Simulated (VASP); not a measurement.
Input:

```
CELL_PARAMETERS angstrom
      1.83556     1.05976     6.10818
     -1.83556     1.05976     6.10818
      0.00000    -2.11952     6.10818
ATOMIC_POSITIONS crystal
  Mg 0.00000 0.00000 0.00000
  Cl 0.25810 0.25810 0.25810
  Cl 0.74190 0.74190 0.74190
```

Level of theory: PBEsol GGA, VASP's PBE PAW potentials (set 64) (plane waves; VASP). Numerical set-up: 300 eV cut-off, 9×9×9 Γ-centred mesh, Fermi-Dirac smearing of 0.010 eV, potentials Mg Cl.

### Question
Give the energies of bands 3 to 11 at the high-symmetry points, in eV from the valence-band maximum.

### Answer

```csv
band,Γ,T,H2,L,S0,F
3,-2.96,-2.40,-2.88,-3.17,-2.86,-3.35
4,-0.60,-0.89,-2.48,-2.63,-2.38,-2.81
5,-0.60,-0.56,-2.24,-1.22,-2.36,-1.28
6,-0.19,-0.56,-1.60,-1.20,-1.63,-1.01
7,-0.19,-0.24,-0.62,-0.84,-0.63,-0.51
8,0.00,-0.24,-0.61,-0.61,-0.62,-0.37
9,5.32,6.32,7.59,6.83,7.60,6.40
10,6.91,6.91,8.76,8.09,8.92,7.39
11,10.03,10.14,9.21,8.98,9.22,7.97
```

The gap is indirect, 5.32 eV, from the valence maximum at Γ-S0 at 0.14 to the conduction minimum at Γ.

The structure comes from a computed database's MgCl2 entry (R-3m), a phase known from measurement. The cell was not relaxed at this level.
